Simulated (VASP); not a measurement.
# SiC in VASP: single point with PBE

Aim: the single point of SiC with PBE.

Everything below comes from runs of VASP 6.6.1. Logs are shortened: lines on timing, memory, paths and dates and some standing lists are left out, and cuts for length are marked.

### 1 The cell of the first run

The cell holds a slab with vacuum, 2 atoms: a = 3.091 Å, b = 3.091 Å, c = 23.200 Å, α = 90.00°, β = 90.00°, γ = 120.00°.

### 2 Single point, PBE

INCAR

```
ALGO = Normal
DIPOL = 0.5 0.5 0.500
EDIFF = 1E-6
ENCUT = 520
GGA = PE
IDIPOL = 3
ISIF = 2
ISMEAR = 0
LASPH = T
LCHARG = F
LDIPOL = T
LREAL = F
LUSENCCL = F
LWAVE = F
NBANDS = 11
NELM = 80
PREC = Accurate
SIGMA = 0.01
```

KPOINTS

```
k-points
0
Gamma
  6 6 1
```

POSCAR

```
SiC
1.0
    3.0912468036      0.0000000000      0.0000000000
   -1.5456234018      2.6770982613      0.0000000000
    0.0000000000      0.0000000000     23.2000000000
Si C
1 1
Direct
    0.3333333333      0.6666666667      0.5000000000
    0.6666666667      0.3333333333      0.5000000000
```

Potentials or basis: VASP PAW PBE potentials, release 64 (Si, C).

Run with:

```sh
cat potpaw_PBE.64/Si/POTCAR potpaw_PBE.64/C/POTCAR > POTCAR
mpirun -np 1 vasp_std > vasp.out
```

OUTCAR:

```text
EDIFF = 1E-6
   ENCUT = 520
   GGA = PE
   ISIF = 2
   ISMEAR = 0
   LASPH = T
   LREAL = F
   NELM = 80
   PREC = Accurate

 ion  position               nearest neighbor table
   1  0.333  0.667  0.500-   2 1.78   2 1.78   2 1.78
   2  0.667  0.333  0.500-   1 1.78   1 1.78   1 1.78

  LATTYP: Found a hexagonal cell.
 ALAT       =     3.0912468036
 C/A-ratio  =     7.5050623499

  Lattice vectors:

 A1 = (   3.0912468036,   0.0000000000,   0.0000000000)
 A2 = (  -1.5456234018,   2.6770982613,   0.0000000000)
 A3 = (   0.0000000000,   0.0000000000,  23.2000000000)

Analysis of symmetry for initial positions (statically):
=====================================================================
 Subroutine PRICEL returns:
 Original cell was already a primitive cell.

 Routine SETGRP: Setting up the symmetry group for a
 hexagonal supercell.

 Subroutine GETGRP returns: Found 12 space group operations
 (whereof 12 operations were pure point group operations)
 out of a pool of 24 trial point group operations.

The static configuration has the point symmetry D_3h.

Analysis of symmetry for dynamics (positions and initial velocities):
=====================================================================
 Subroutine PRICEL returns:
 Original cell was already a primitive cell.

 Routine SETGRP: Setting up the symmetry group for a
 hexagonal supercell.

 Subroutine GETGRP returns: Found 12 space group operations
 (whereof 12 operations were pure point group operations)
 out of a pool of 24 trial point group operations.

The dynamic configuration has the point symmetry D_3h.

 Subroutine INISYM returns: Found 12 space group operations
 (whereof 12 operations are pure point group operations),
 and found     1 'primitive' translations

----------------------------------------------------------------------------------------

                                     Primitive cell

  volume of cell :     191.9933

  direct lattice vectors                    reciprocal lattice vectors
     3.091246804  0.000000000  0.000000000     0.323494067  0.186769387 -0.000000000
    -1.545623402  2.677098261  0.000000000     0.000000000  0.373538773  0.000000000
     0.000000000  0.000000000 23.200000000     0.000000000 -0.000000000  0.043103448

  length of vectors
     3.091246804  3.091246804 23.200000000     0.373538773  0.373538773  0.043103448

  position of ions in fractional coordinates (direct lattice)
     0.333333333  0.666666667  0.500000000
     0.666666667  0.333333333  0.500000000

  ion indices of the primitive-cell ions
   primitive index   ion index
                 1           1
                 2           2

----------------------------------------------------------------------------------------

 KPOINTS: k-points

Automatic generation of k-mesh.
 Grid dimensions read from file:
 generate k-points for:    6    6    1

 Generating k-lattice:

  Cartesian coordinates                     Fractional coordinates (reciprocal lattice)
     0.053915678  0.031128231 -0.000000000     0.166666667  0.000000000  0.000000000
     0.000000000  0.062256462  0.000000000     0.000000000  0.166666667  0.000000000
     0.000000000 -0.000000000  0.043103448     0.000000000  0.000000000  1.000000000

  Length of vectors
     0.062256462  0.062256462  0.043103448

  Shift w.r.t. Gamma in fractional coordinates (k-lattice)
     0.000000000  0.000000000  0.000000000

 Subroutine IBZKPT returns following result:
 ===========================================

 Found      7 irreducible k-points:

 Following reciprocal coordinates:
            Coordinates               Weight
  0.000000  0.000000  0.000000      1.000000
  0.166667  0.000000  0.000000      6.000000
  0.333333  0.000000  0.000000      6.000000
  0.500000  0.000000  0.000000      3.000000
  0.166667  0.166667  0.000000      6.000000
  0.333333  0.166667  0.000000     12.000000
  0.333333  0.333333  0.000000      2.000000
   k-points           NKPTS =      7   k-points in BZ     NKDIM =      7   number of bands    NBANDS=     11
   number of dos      NEDOS =    301   number of ions     NIONS =      2
   total plane-waves  NPLWV = 103680
   dimension x,y,z NGX =    24 NGY =   24 NGZ =  180
   dimension x,y,z NGXF=    48 NGYF=   48 NGZF=  360
   ions per type =               1   1
   NGX,Y,Z   is equivalent  to a cutoff of  12.91, 12.91, 12.90 a.u.
   NGXF,Y,Z  is equivalent  to a cutoff of  25.81, 25.81, 25.80 a.u.
 SYSTEM =  unknown system
   PREC   = accura    normal or accurate (medium, high low for compatibility)
   ISTART =      0    job   : 0-new  1-cont  2-samecut
   ICHARG =      2    charge: 1-file 2-atom 10-const
   ISPIN  =      1    spin polarized calculation?
   LNONCOLLINEAR =      F non collinear calculations
   LSORBIT =      F    spin-orbit coupling
   LASPH  =      T    aspherical Exc in radial PAW
   ENCUT  =  520.0 eV  38.22 Ry    6.18 a.u.   5.75  5.75 43.14*2*pi/ulx,y,z
   NELM   =     80;   NELMIN=  2; NELMDL= -5     # of ELM steps
   EDIFF  = 0.1E-05   stopping-criterion for ELM
   LREAL  =      F    real-space projection
[... 7 lines left out ...]
   TEBEG  =    0.0;   TEEND  =   0.0 temperature during run
   PSTRESS=    0.0 pullay stress
   NELECT =       8.0000    total number of electrons
   NUPDOWN=      -1.0000    fix difference up-down
   EMIN   =  10.00;   EMAX   =-10.00  energy-range for DOS
   EFERMI =   0.00;   METHOD = LEGACY
   ISMEAR =     0;   SIGMA  =   0.01  broadening in eV -4-tet -1-fermi 0-gaus
   EFERMI_NEDOS =   21; number of points for ismear=-14 and -15
   IALGO  =     38    algorithm
   IMIX   =      4    mixing-type and parameters
     AMIX     =   0.40;   BMIX     =  1.00
     AMIX_MAG =   1.60;   BMIX_MAG =  1.00
  volume/ion in A,a.u.               =      96.00       647.82
  Fermi-wavevector in a.u.,A,eV,Ry     =   0.567557  1.072527  4.382722  0.322121
  Thomas-Fermi vector in A             =   1.606418
   LORBIT       =      0    0 simple, 1 ext, 2 COOP (PROOUT), +10 PAW based schemes
   GGA     = PE    functional components
   LHFCALC =     F    Hartree Fock is set to
   AEXX    =    0.0000 exact exchange contribution
   IVDW    =     0    specifies the selected vdW correction
   LEPSILON=     F    determine dielectric tensor
   LRPA    =     F    only Hartree local field effects (RPA)
 non-spin polarized calculation
 Gauss-broadening in eV      SIGMA  =   0.01
  energy-cutoff  :      520.00
  volume of cell :      191.99
 maximum number of plane-waves:      5208
 NGX is ok and might be reduce to    24
   NGX = 11   NGY = 11   NGZ = 87

 dipolmoment           0.000000      0.000000      0.000000 electrons x Angstroem

 number of electron       8.0000000 magnetization

 dipolmoment           0.000000      0.000000     -0.000000 electrons x Angstroem

 Free energy of the ion-electron system (eV)
  ---------------------------------------------------
  ext. energy  EPLUGINS =         0.00000000
  ---------------------------------------------------
  free energy    TOTEN  =       -14.05074686 eV

  energy without entropy =      -14.05074686  energy(sigma->0) =      -14.05074686

 E-fermi :  -3.5318     XC(G=0):  -1.8825

 val. band max:       -3.6011881875   @ k =   0.3333   0.3333   0.0000
 cond. band min:      -1.0563395604   @ k =   0.5000   0.0000   0.0000
 fundamental gap:      2.5448486271
 Fermi energy:        -3.5317555607

 k-point     1 :       0.0000    0.0000    0.0000
  band No.  band energies     occupation
      1     -17.3028      2.00000
      2      -7.3793      2.00000
      3      -4.9265      2.00000
      4      -4.9265      2.00000
      5      -0.5308      0.00000
      6       1.1112      0.00000
      7       1.4507      0.00000
      8       2.0291      0.00000
      9       2.1221      0.00000
     10       3.1349      0.00000
     11       3.5790      0.00000

 k-point     2 :       0.1667    0.0000    0.0000
  band No.  band energies     occupation
      1     -16.8485      2.00000
      2      -6.9030      2.00000
      3      -6.6286      2.00000
      4      -5.3979      2.00000
      5       0.0972      0.00000
      6       1.6106      0.00000
      7       2.0175      0.00000
      8       2.4229      0.00000
      9       2.6292      0.00000
     10       3.0935      0.00000
     11       3.7333      0.00000

 k-point     3 :       0.3333    0.0000    0.0000
  band No.  band energies     occupation
      1     -15.5710      2.00000
      2      -9.5956      2.00000
      3      -6.1417      2.00000
      4      -5.5649      2.00000
      5       0.5735      0.00000
      6       0.8149      0.00000
      7       2.4917      0.00000
      8       3.5727      0.00000
      9       3.8243      0.00000
     10       4.5212      0.00000
     11       4.6172      0.00000

 k-point     4 :       0.5000    0.0000    0.0000
  band No.  band energies     occupation
      1     -14.3423      2.00000
      2     -11.4850      2.00000
      3      -6.4505      2.00000
      4      -4.3021      2.00000
      5      -1.0563      0.00000
      6       0.2646      0.00000
      7       4.4207      0.00000
      8       5.5381      0.00000
      9       5.8438      0.00000
     10       6.5012      0.00000
     11       6.6908      0.00000

 k-point     5 :       0.1667    0.1667    0.0000
  band No.  band energies     occupation
      1     -15.9761      2.00000
      2      -8.4527      2.00000
      3      -6.6426      2.00000
      4      -5.9873      2.00000
      5       1.1635      0.00000
      6       1.6450      0.00000
      7       2.8900      0.00000
      8       3.1239      0.00000
      9       3.2499      0.00000
     10       3.8801      0.00000
     11       3.9970      0.00000

 k-point     6 :       0.3333    0.1667    0.0000
  band No.  band energies     occupation
      1     -14.5173      2.00000
      2     -10.6864      2.00000
      3      -7.7361      2.00000
      4      -4.4556      2.00000
      5      -0.4315      0.00000
      6       2.0197      0.00000
      7       3.9301      0.00000
      8       4.6013      0.00000
      9       5.5226      0.00000
     10       5.5805      0.00000
     11       5.9849      0.00000

 k-point     7 :       0.3333    0.3333    0.0000
  band No.  band energies     occupation
      1     -13.7497      2.00000
      2     -10.8592      2.00000
      3      -9.2633      2.00000
      4      -3.6012      2.00000
      5      -1.0368      0.00000
      6       3.3129      0.00000
      7       3.6532      0.00000
      8       5.2239      0.00000
      9       6.9434      0.00000
     10       7.8496      0.00000
     11       7.9690      0.00000

------------------------ aborting loop because EDIFF is reached ----------------------------------------

 vacuum level on the upper side and lower side of the slab       (xc-potential included)        -0.010        -0.010

  FORCE on cell =-STRESS in cart. coord.  units (eV):
  Direction    XX          YY          ZZ          XY          YZ          ZX
  --------------------------------------------------------------------------------------
  -------------------------------------------------------------------------------------
  Total        0.1867654      0.1867654     -0.0060907      0.0000000      0.0000000      0.0000000
  in kB        1.5585506      1.5585506     -0.0508268      0.0000000      0.0000000      0.0000000
  external PRESSURE =       1.0220915 kB  Pullay stress =       0.0000000 kB

 VOLUME and BASIS-vectors are now :
 -----------------------------------------------------------------------------
  energy-cutoff  :      520.00
  volume of cell :      191.99
      direct lattice vectors                 reciprocal lattice vectors
     3.091246804  0.000000000  0.000000000     0.323494067  0.186769387 -0.000000000
    -1.545623402  2.677098261  0.000000000     0.000000000  0.373538773  0.000000000
     0.000000000  0.000000000 23.200000000     0.000000000 -0.000000000  0.043103448

 POSITION                                       TOTAL-FORCE (eV/Angst)
 -----------------------------------------------------------------------------------
     -0.00000      1.78473     11.60000        -0.000000      0.000000      0.000000
      1.54562      0.89237     11.60000         0.000000     -0.000000      0.000000
 -----------------------------------------------------------------------------------
    total drift:                                0.000000     -0.000000      0.000000

  FREE ENERGIE OF THE ION-ELECTRON SYSTEM (eV)
  ---------------------------------------------------
  free  energy   TOTEN  =       -14.0507468600 eV

  energy  without entropy=      -14.0507468600  energy(sigma->0) =      -14.05074686

 vacuum level on the upper side and lower side of the slab         1.415         1.415
```

It took 20 s on 1 × NVIDIA H100 80GB with 1 thread of AMD EPYC 7R13 (Zen 3), shared host; peak memory 1.3 GiB.

Results:

```
Free energy            : -14.0507 eV
Band gap on the k mesh : 2.54 eV (least direct gap 2.56 eV)
```
